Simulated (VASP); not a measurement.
Computed with LDA (Ceperley-Alder, Perdew-Zunger), VASP's LDA PAW potentials (set 64) (plane waves; VASP).

A VASP calculation is set up with these files.

File KPOINTS:
```
K-points
0
G
 3 3 3
```

POSCAR:
```
NaAg2
1
    0.0000000000     4.0259460000     4.0259460000
    4.0259460000     0.0000000000     4.0259460000
    4.0259460000     4.0259460000     0.0000000000
Na Ag
2 4
Direct
  0.2500000000   0.2500000000   0.2500000000
  0.0000000000   0.0000000000   0.0000000000
  0.6250000000   0.1250000000   0.6250000000
  0.6250000000   0.6250000000   0.6250000000
  0.1250000000   0.6250000000   0.6250000000
  0.6250000000   0.6250000000   0.1250000000
```

**INCAR**
```
! general
SYSTEM =NaAg2
PREC   =Accurate
ENCUT  =300
LREAL  =.False.
LASPH  =.True.

! electronic loop
EDIFF  =1E-6
NELM   =100
ALGO   =Normal
LMAXMIX=4

! smearing
ISMEAR =-1
SIGMA  =0.136

! ions
ISIF   =2

! output
LWAVE  =.False.
LCHARG =.False.
```

POTCAR, in this order: Na_pv Ag (LDA.64 set). Program: vasp_std.

Output

File OUTCAR:
```
 ion  position               nearest neighbor table
   1  0.250  0.250  0.250-
   2  0.000  0.000  0.000-
   3  0.625  0.125  0.625-   4 2.85   6 2.85   4 2.85   5 2.85   6 2.85   5 2.85
   4  0.625  0.625  0.625-   3 2.85   5 2.85   6 2.85   6 2.85   3 2.85   5 2.85
   5  0.125  0.625  0.625-   4 2.85   6 2.85   3 2.85   3 2.85   4 2.85   6 2.85
   6  0.625  0.625  0.125-   4 2.85   3 2.85   4 2.85   5 2.85   3 2.85   5 2.85
  LATTYP: Found a face centered cubic cell.
 ALAT       =     8.0518920000
 Subroutine PRICEL returns:
 Original cell was already a primitive cell.
 Subroutine GETGRP returns: Found 48 space group operations
The static configuration has the point symmetry T_d .
 The point group associated with its full space group is O_h .
The dynamic configuration has the point symmetry T_d .
 Subroutine INISYM returns: Found 48 space group operations
 Subroutine IBZKPT returns following result:
 Found      4 irreducible k-points:

 Following reciprocal coordinates:
            Coordinates               Weight
  0.000000  0.000000  0.000000      1.000000
  0.333333  0.000000  0.000000      8.000000
  0.333333  0.333333  0.000000      6.000000
 -0.333333  0.333333  0.000000     12.000000
   k-points           NKPTS =      4   k-points in BZ     NKDIM =      4   number of bands    NBANDS=     34
   number of dos      NEDOS =    301   number of ions     NIONS =      6
   total plane-waves  NPLWV =  32768
   dimension x,y,z NGX =    32 NGY =   32 NGZ =   32
   dimension x,y,z NGXF=    64 NGYF=   64 NGZF=   64
   ions per type =               2   4
   PREC   = accura    normal or accurate (medium, high low for compatibility)
   ISTART =      0    job   : 0-new  1-cont  2-samecut
   ICHARG =      2    charge: 1-file 2-atom 10-const
   ISPIN  =      1    spin polarized calculation?
   LNONCOLLINEAR =      F non collinear calculations
   LSORBIT =      F    spin-orbit coupling
   INIWAV =      1    electr: 0-lowe 1-rand  2-diag
   ENCUT  =  300.0 eV  22.05 Ry    4.70 a.u.   8.04  8.04  8.04*2*pi/ulx,y,z
   NELM   =    100;   NELMIN=  2; NELMDL= -5     # of ELM steps
...
```

**OSZICAR**
```
       N       E                     dE             d eps       ncg     rms          rms(c)
DAV:   1     0.366962197934E+03    0.36696E+03   -0.21571E+04   290   0.122E+03
DAV:   2     0.257952236871E+01   -0.36438E+03   -0.35665E+03   280   0.344E+02
DAV:   3    -0.185528013793E+02   -0.21132E+02   -0.20825E+02   308   0.895E+01
DAV:   4    -0.190073863919E+02   -0.45459E+00   -0.45252E+00   286   0.126E+01
DAV:   5    -0.190165770776E+02   -0.91907E-02   -0.91863E-02   342   0.194E+00    0.813E+00
DAV:   6    -0.179339652529E+02    0.10826E+01   -0.56797E+00   284   0.155E+01    0.542E+00
DAV:   7    -0.178910527163E+02    0.42913E-01   -0.11656E-01   288   0.226E+00    0.296E+00
DAV:   8    -0.178675986072E+02    0.23454E-01   -0.24154E-02   292   0.711E-01    0.219E-01
DAV:   9    -0.178672074833E+02    0.39112E-03   -0.11720E-03   304   0.240E-01    0.768E-02
DAV:  10    -0.178671418347E+02    0.65649E-04   -0.23767E-04   282   0.103E-01    0.192E-02
DAV:  11    -0.178671416499E+02    0.18474E-06   -0.98628E-06   336   0.257E-02
   1 F= -.17867142E+02 E0= -.17747720E+02  d E =-.238843E+00
```

OUTCAR:
```
------------------------ aborting loop because EDIFF is reached ----------------------------------------
  FORCE on cell =-STRESS in cart. coord.  units (eV):
  Direction    XX          YY          ZZ          XY          YZ          ZX
  --------------------------------------------------------------------------------------
  Total       -4.6211147     -4.6211147     -4.6211147     -0.0000000      0.0000000     -0.0000000
  in kB      -56.7313994    -56.7313994    -56.7313994     -0.0000000      0.0000000     -0.0000000
  external PRESSURE =     -56.7313994 kB  Pullay stress =       0.0000000 kB
  volume of cell :      130.51
      direct lattice vectors                 reciprocal lattice vectors
     0.000000000  4.025946000  4.025946000    -0.124194413  0.124194413  0.124194413
     4.025946000  0.000000000  4.025946000     0.124194413 -0.124194413  0.124194413
     4.025946000  4.025946000  0.000000000     0.124194413  0.124194413 -0.124194413
 POSITION                                       TOTAL-FORCE (eV/Angst)
 -----------------------------------------------------------------------------------
      2.01297      2.01297      2.01297         0.000000      0.000000      0.000000
      0.00000      0.00000      0.00000        -0.000000     -0.000000     -0.000000
      3.01946      5.03243      3.01946        -0.000000      0.000000      0.000000
      5.03243      5.03243      5.03243        -0.000000      0.000000      0.000000
      5.03243      3.01946      3.01946        -0.000000      0.000000      0.000000
      3.01946      3.01946      5.03243        -0.000000      0.000000      0.000000
 -----------------------------------------------------------------------------------
    total drift:                                0.000000      0.000000      0.000000
  FREE ENERGIE OF THE ION-ELECTRON SYSTEM (eV)
  ---------------------------------------------------
  free  energy   TOTEN  =       -17.8671416499 eV

  energy  without entropy=      -17.6282989934  energy(sigma->0) =      -17.74772032
```
(Selected blocks of OUTCAR.)

File OUTCAR:
```
 val. band max:        4.5257782261   @ k =   0.3333   0.3333   0.0000

 cond. band min:       4.7597747394   @ k =   0.0000   0.0000   0.0000


 Fermi energy:         4.6772984783

 k-point     1 :       0.0000    0.0000    0.0000
  band No.  band energies     occupation
      1     -19.8836      2.00000
      2     -19.8836      2.00000
      3     -19.8836      2.00000
      4     -19.8628      2.00000
      5     -19.8628      2.00000
      6     -19.8628      2.00000
      7      -2.5841      2.00000
      8      -1.3628      2.00000
      9      -1.3628      2.00000
     10      -1.3628      2.00000
     11      -1.2156      2.00000
     12      -0.9861      2.00000
     13      -0.9861      2.00000
     14      -0.6779      2.00000
     15      -0.6779      2.00000
     16      -0.6779      2.00000
     17       0.4850      2.00000
     18       0.4850      2.00000
     19       0.4850      2.00000
     20       0.5903      2.00000
     21       0.5903      2.00000
     22       0.6693      2.00000
     23       0.6693      2.00000
     24       0.6693      2.00000
     25       1.5036      2.00000
     26       1.5036      2.00000
     27       1.5036      2.00000
     28       4.7598      0.70574
     29       5.4676      0.00597
     30       5.4676      0.00597
     31       5.4676      0.00597
     32       7.5201      0.00000
     33       7.5201      0.00000
     34       7.7200      0.00000

 k-point     2 :       0.3333    0.0000    0.0000
  band No.  band energies     occupation
      1     -19.8852      2.00000
      2     -19.8852      2.00000
      3     -19.8833      2.00000
      4     -19.8636      2.00000
      5     -19.8612      2.00000
      6     -19.8612      2.00000
      7      -2.1146      2.00000
      8      -1.2013      2.00000
      9      -1.1367      2.00000
     10      -1.1367      2.00000
     11      -0.8066      2.00000
     12      -0.7229      2.00000
     13      -0.7229      2.00000
     14      -0.4244      2.00000
...
```

At this cut-off the stress carries a Pulay error, which pulls relaxed volumes low.

The structure comes from a computed database's NaAg2 entry; how it stands against other phases isn't given here. The cell was not relaxed at this level. The k-mesh is coarse (spacing up to 0.45 per Å, 2π included), so the numbers may not be converged in it. NaAg2 is a metal here, with bands that cross the Fermi level: the space between the printed "val. band max" and "cond. band min" comes from the few k-points and is no band gap. The run is one of a series of settings (KPOINTS 3×3×3 Γ-centred mesh against the base run), some of them coarse on purpose.
